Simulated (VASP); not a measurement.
Here is a VASP 6.6.1 calculation.

The input INCAR:

```
PREC = Accurate ; ENCUT = 520
EDIFF = 1E-7 ; ISMEAR = 0
SIGMA = 0.01 ; LREAL = False
LASPH = True ; NELM = 80
ALGO = Normal ; ISIF = 2
LWAVE = False ; LCHARG = False
GGA = PE ; NBANDS = 25
```

File KPOINTS:

```
Automatic mesh
0
Gamma
  1 1 1
```

File POSCAR:

```
GaCl3
1.0
   11.0000000000      0.0000000000      0.0000000000
    0.0000000000     13.0000000000      0.0000000000
    0.0000000000      0.0000000000     13.0000000000
Cl Ga
3 1
Direct
    0.5739727300      0.5462115400      0.6202538500
    0.4869727300      0.3641807700      0.4187846200
    0.4283909100      0.6390500000      0.3849769200
    0.4964363600      0.5164807700      0.4746692300
```

Potentials or basis: VASP PAW PBE potentials, release 64 (Cl, Ga_d).

Run with:

```sh
$ cat potpaw_PBE.64/Cl/POTCAR potpaw_PBE.64/Ga_d/POTCAR > POTCAR
$ mpirun -np 1 vasp_gam > vasp.out
```

(1) What does it give for the largest force?

(2) Estimate the gap between the frontier levels.

Answers

(1) 0.136 eV/Å.

(2) 4.92 eV.

Cost: the PBE single point behind this (4 atoms in its input) needed 1.8 min of wall time on one MPI rank of Intel Xeon 6975P-C (Granite Rapids). The host was shared with other jobs, which can slow a run.
